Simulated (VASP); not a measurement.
Method: HSE06 screened hybrid (exact exchange on a k-mesh reduced by 3x3x1) with D3 dispersion (Becke-Johnson damping), VASP's PBE PAW potentials (set 64) (plane waves; VASP).

Input for VASP

File KPOINTS:
```
kpoints
0
G
12 12 1
```

### INCAR
```
ISIF  =  0
PRECFOCK  =  Fast
IVDW  =  12   # D3, Becke-Johnson
SYSTEM  =  MoTe2, 2 layers
ISYM  =  3
NELM  =  50   # most electronic steps
GGA  =  PE   # PBE
LCHARG  =  .False.
LREAL  =  .False.   # projection in real space or not
AEXX  =  0.25
EDIFF  =  1E-5   # SCF stop (eV)
SYMPREC  =  1E-4
PREC  =  Normal
NKREDY  =  3
NKREDX  =  3
ALGO  =  Normal
LHFCALC  =  .True.
NELMIN  =  4
LWAVE  =  .False.
HFSCREEN  =  0.2
LMAXMIX  =  4
ISMEAR  =  0
LASPH  =  .True.
SIGMA  =  0.05   # width (eV)
ENCUT  =  400   # plane-wave cut-off (eV)
LVHAR  =  .True.
```

File POSCAR:
```
MoTe2, 2 layers
1
    3.4935253659    -0.0000000000    -0.0000000000
   -1.7467626829     3.0254817189     0.0000000000
    0.0000000000     0.0000000000    26.9860853807
Te Mo
4 2
Direct
  0.3333330000   0.6666670000   0.4405721023
  0.3333330000   0.6666670000   0.3059807760
  0.6666670000   0.3333330000   0.6940192240
  0.6666670000   0.3333330000   0.5594278977
  0.6666670000   0.3333330000   0.3732393724
  0.3333330000   0.6666670000   0.6267606276
```

POTCAR, in this order: Te Mo (PBE.64 set). Program: vasp_std. Read from the step before: WAVECAR.

The resulting files:

**stdout**
```
 POSCAR found type information on POSCAR TeMo
 POSCAR found :  2 types and       6 ions
 Reading from existing POTCAR
 Reading from existing POTCAR

 -----------------------------------------------------------------------------
|                                                                             |
|     EEEEEEE  RRRRRR   RRRRRR   OOOOOOO  RRRRRR      ###     ###     ###     |
|     E        R     R  R     R  O     O  R     R     ###     ###     ###     |
|     E        R     R  R     R  O     O  R     R     ###     ###     ###     |
|     EEEEE    RRRRRR   RRRRRR   O     O  RRRRRR       #       #       #      |
|     E        R   R    R   R    O     O  R   R                               |
|     E        R    R   R    R   O     O  R    R      ###     ###     ###     |
|     EEEEEEE  R     R  R     R  OOOOOOO  R     R     ###     ###     ###     |
|                                                                             |
|     Unsupported xc functional, please specify VDW_S6, VDW_S8, VDW_A1        |
|     and VDW_A2 in the INCAR file.                                           |
|                                                                             |
|       ---->  I REFUSE TO CONTINUE WITH THIS SICK JOB ... BYE!!! <----       |
|                                                                             |
 -----------------------------------------------------------------------------
```

VASP stops with an error: Unsupported xc functional, please specify VDW_S6, VDW_S8, VDW_A1 and VDW_A2 in the INCAR file. ----> I REFUSE TO CONTINUE WITH THIS SICK JOB ... BYE!!! <----

Exact exchange is summed on a reduced mesh (NKRED).

The cell is a sheet with vacuum, built from MoTe2 (2H layered).
